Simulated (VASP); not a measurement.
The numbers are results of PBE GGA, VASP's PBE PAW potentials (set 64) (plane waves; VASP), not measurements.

The input files of a VASP run:

### POSCAR
```
Mg
3.2102620
  0.5000000044  -0.8660255528   0.0000000000
  0.5000000044   0.8660255528   0.0000000000
  0.0000000000   0.0000000000   1.5928403491
Mg
2
direct
  0.3333330000   0.6666670000   0.2500000000
  0.6666670000   0.3333330000   0.7500000000
```

### INCAR
```
SYSTEM = Mg
PREC = Accurate
ENCUT = 520
EDIFF = 1E-7
NELM = 100
ALGO = Normal
LREAL = .FALSE.
LASPH = .TRUE.
ISMEAR = -5
GGA = PE
LWAVE = .FALSE.
LCHARG = .TRUE.
LORBIT = 11
NEDOS = 601
ISIF = 2
```

**KPOINTS**
```
kpoints
0
gamma
  15 15 8
0 0 0
```

POTCAR, in this order: Mg (PBE.64 set). Program: vasp_std.

Output

### OSZICAR
```
       N       E                     dE             d eps       ncg     rms          rms(c)
DAV:   1    -0.155247107642E-01   -0.15525E-01   -0.12820E+03  1620   0.470E+02
DAV:   2    -0.299874111443E+01   -0.29832E+01   -0.29167E+01  2148   0.288E+01
DAV:   3    -0.302572096948E+01   -0.26980E-01   -0.26725E-01  2370   0.335E+00
DAV:   4    -0.302580575632E+01   -0.84787E-04   -0.86736E-04  2196   0.155E-01
DAV:   5    -0.302580615229E+01   -0.39597E-06   -0.41676E-06  2244   0.839E-03    0.978E-01
DAV:   6    -0.301968540893E+01    0.61207E-02   -0.58094E-04  1980   0.289E-01    0.627E-01
DAV:   7    -0.301221644531E+01    0.74690E-02   -0.22892E-03  1758   0.500E-01    0.346E-02
DAV:   8    -0.301223874312E+01   -0.22298E-04   -0.12447E-05  2568   0.322E-02    0.783E-03
DAV:   9    -0.301224385334E+01   -0.51102E-05   -0.13073E-06  1896   0.810E-03    0.647E-04
DAV:  10    -0.301224384266E+01    0.10673E-07   -0.48054E-09  1530   0.672E-04
   1 F= -.30122438E+01 E0= -.30122438E+01  d E =0.000000E+00
```

OUTCAR:
```
------------------------ aborting loop because EDIFF is reached ----------------------------------------
  FORCE on cell =-STRESS in cart. coord.  units (eV):
  Direction    XX          YY          ZZ          XY          YZ          ZX
  --------------------------------------------------------------------------------------
  Total       -0.0651490     -0.0651490      0.0750580      0.0000000     -0.0000000      0.0000000
  in kB       -2.2871452     -2.2871460      2.6350170      0.0000000     -0.0000000      0.0000000
  external PRESSURE =      -0.6464247 kB  Pullay stress =       0.0000000 kB
  volume of cell :       45.64
      direct lattice vectors                 reciprocal lattice vectors
     1.605131014 -2.780168923  0.000000000     0.311501052 -0.179845187  0.000000000
     1.605131014  2.780168923  0.000000000     0.311501052  0.179845187  0.000000000
     0.000000000  0.000000000  5.113434845     0.000000000  0.000000000  0.195563262
 POSITION                                       TOTAL-FORCE (eV/Angst)
 -----------------------------------------------------------------------------------
      1.60513      0.92672      1.27836        -0.000000      0.000000      0.000000
      1.60513     -0.92672      3.83508         0.000000     -0.000000      0.000000
 -----------------------------------------------------------------------------------
    total drift:                               -0.000000     -0.000006      0.000001
  FREE ENERGIE OF THE ION-ELECTRON SYSTEM (eV)
  ---------------------------------------------------
  free  energy   TOTEN  =        -3.0122438427 eV

  energy  without entropy=       -3.0122438427  energy(sigma->0) =       -3.01224384

 total charge

# of ion       s       p       d       tot
------------------------------------------
    1        0.205   0.129   0.011   0.346
    2        0.205   0.129   0.011   0.346
--------------------------------------------------
tot          0.411   0.259   0.023   0.693
```
(Selected blocks of OUTCAR.)

For a metal the tetrahedron method with Blöchl corrections gives inexact stress and forces.

The compound is Mg in the hcp structure. It was relaxed first, but not to a well-converged shape: c/a (1.593) is too low for hcp Mg, and stresses of opposite sign remain in the plane and along c. Don't take this cell as PBE's equilibrium geometry.
